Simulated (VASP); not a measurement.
Calculation: PBE GGA, VASP's PBE PAW potentials (set 64) (plane waves; VASP).

VASP ran on this input.

**POSCAR**
```
SnO
1.0
  3.8677917736   0.0000000000   0.0000000000
  0.0000000000   3.8677917736   0.0000000000
  0.0000000000   0.0000000000   5.0526415445
Sn O
2 2
Cartesian
  1.8588958869   0.0000000000   3.8896400112
  3.8677917736   1.9338958868   1.1630015333
  1.9338958868   1.9338958868   5.0526415445
  0.0000000000   3.8677917736   5.0526415445
```

INCAR:
```
# general
SYSTEM  = SnO
PREC    = Accurate
ENCUT   = 600   # plane-wave cut-off (eV)
LREAL   = .FALSE.   # projection in real space or not
LASPH   = .TRUE.

# electronic loop
EDIFF   = 1E-7   # SCF stop (eV)
NELM    = 100   # most electronic steps
ALGO    = Normal   # blocked Davidson
LMAXMIX = 4   # l cut-off of mixed one-centre charges

# smearing
ISMEAR  = 0   # Gaussian
SIGMA   = 0.05

# functional
GGA     = PE

# ions
ISIF    = 2   # forces and stress, cell fixed

# output
LWAVE   = .FALSE.
LCHARG  = .FALSE.
```

**KPOINTS**
```
kpoints
0
G
  6 6 4
```

POTCAR, in this order: Sn_d O (PBE.64 set). Program: vasp_std.

The run wrote:

OUTCAR:
```
 ion  position               nearest neighbor table
   1  0.481  0.000  0.770-   4 2.19   3 2.26   3 2.26   4 2.32   2 3.55   2 3.55   2 3.63   2 3.63
  LATTYP: Found a simple tetragonal cell.
 ALAT       =     3.8677917736
 C/A-ratio  =     1.3063375280
 Subroutine PRICEL returns:
 Original cell was already a primitive cell.
 Subroutine GETGRP returns: Found  2 space group operations
The static configuration has the point symmetry C_1h.
The dynamic configuration has the point symmetry C_1h.
 Subroutine INISYM returns: Found  2 space group operations
 Subroutine IBZKPT returns following result:
 Found     56 irreducible k-points:

 Following reciprocal coordinates:
            Coordinates               Weight
  0.000000  0.000000  0.000000      1.000000
  0.166667  0.000000  0.000000      2.000000
  0.000000  0.166667  0.000000      2.000000
  0.333333  0.000000  0.000000      2.000000
  0.000000  0.333333  0.000000      2.000000
  0.500000  0.000000  0.000000      1.000000
  0.000000  0.500000  0.000000      1.000000
  0.166667  0.166667  0.000000      4.000000
  0.333333  0.166667  0.000000      4.000000
 -0.166667  0.333333  0.000000      4.000000
  0.500000  0.166667  0.000000      2.000000
 -0.166667  0.500000  0.000000      2.000000
  0.333333  0.333333  0.000000      4.000000
  0.500000  0.333333  0.000000      2.000000
 -0.333333  0.500000  0.000000      2.000000
  0.500000  0.500000  0.000000      1.000000
  0.000000  0.000000  0.250000      2.000000
  0.166667  0.000000  0.250000      2.000000
  0.000000  0.166667  0.250000      4.000000
 -0.166667  0.000000  0.250000      2.000000
  0.333333  0.000000  0.250000      2.000000
  0.000000  0.333333  0.250000      4.000000
 -0.333333  0.000000  0.250000      2.000000
  0.500000  0.000000  0.250000      2.000000
...
```

OSZICAR:
```
       N       E                     dE             d eps       ncg     rms          rms(c)
DAV:   1     0.418547742873E+03    0.41855E+03   -0.22302E+04  2712   0.269E+03
DAV:   2     0.340173845425E+02   -0.38453E+03   -0.37797E+03  2904   0.604E+02
DAV:   3    -0.241040803522E+02   -0.58121E+02   -0.57139E+02  3240   0.199E+02
DAV:   4    -0.264744157451E+02   -0.23703E+01   -0.23678E+01  3064   0.449E+01
DAV:   5    -0.265429346165E+02   -0.68519E-01   -0.68501E-01  3496   0.760E+00    0.117E+01
DAV:   6    -0.227674049261E+02    0.37755E+01   -0.26968E+01  4584   0.535E+01    0.488E+00
DAV:   7    -0.227378544004E+02    0.29551E-01   -0.24973E+00  3088   0.102E+01    0.260E+00
DAV:   8    -0.227436347022E+02   -0.57803E-02   -0.66372E-01  3912   0.583E+00    0.112E+00
DAV:   9    -0.227175285770E+02    0.26106E-01   -0.20081E-01  4144   0.409E+00    0.278E-01
DAV:  10    -0.227204668087E+02   -0.29382E-02   -0.23572E-02  3520   0.129E+00    0.243E-01
DAV:  11    -0.227191296563E+02    0.13372E-02   -0.84276E-03  4216   0.827E-01    0.296E-02
DAV:  12    -0.227192366783E+02   -0.10702E-03   -0.90078E-04  2936   0.186E-01    0.512E-02
DAV:  13    -0.227192177358E+02    0.18943E-04   -0.13674E-04  4064   0.133E-01    0.858E-03
DAV:  14    -0.227192177534E+02   -0.17563E-07   -0.11058E-05  3240   0.285E-02    0.456E-03
DAV:  15    -0.227192177709E+02   -0.17519E-07   -0.14517E-06  3888   0.129E-02    0.320E-03
DAV:  16    -0.227192177772E+02   -0.62837E-08   -0.23062E-07  2184   0.486E-03
   1 F= -.22719218E+02 E0= -.22719218E+02  d E =-.255251E-12
```

**OUTCAR**
```
------------------------ aborting loop because EDIFF is reached ----------------------------------------
  FORCE on cell =-STRESS in cart. coord.  units (eV):
  Direction    XX          YY          ZZ          XY          YZ          ZX
  --------------------------------------------------------------------------------------
  Total        0.1016911     -0.0142197      0.0153749      0.0000000      0.0000000     -0.3969024
  in kB        2.1555032     -0.3014085      0.3258952      0.0000000      0.0000000     -8.4129759
  external PRESSURE =       0.7266633 kB  Pullay stress =       0.0000000 kB
  volume of cell :       75.59
      direct lattice vectors                 reciprocal lattice vectors
     3.867791774  0.000000000  0.000000000     0.258545459  0.000000000  0.000000000
     0.000000000  3.867791774  0.000000000     0.000000000  0.258545459  0.000000000
     0.000000000  0.000000000  5.052641545     0.000000000  0.000000000  0.197916276
 POSITION                                       TOTAL-FORCE (eV/Angst)
 -----------------------------------------------------------------------------------
      1.85890      0.00000      3.88964         0.310930      0.000000     -0.043798
      0.00000      1.93390      1.16300        -0.071872      0.000000      0.003614
      1.93390      1.93390      0.00000        -0.071389      0.000000     -0.004576
      0.00000      0.00000      0.00000        -0.167669      0.000000      0.044760
 -----------------------------------------------------------------------------------
    total drift:                                0.000198     -0.000000      0.000071
  FREE ENERGIE OF THE ION-ELECTRON SYSTEM (eV)
  ---------------------------------------------------
  free  energy   TOTEN  =       -22.7192177772 eV

  energy  without entropy=      -22.7192177772  energy(sigma->0) =      -22.71921778
```
(Selected blocks of OUTCAR.)

Without a dispersion term in the relaxation, distances and binding between the weakly bound layers, chains or molecules are unreliable, and so is what depends on them.

The compound is SnO in the litharge structure. This cell was strained or had an atom moved on purpose.
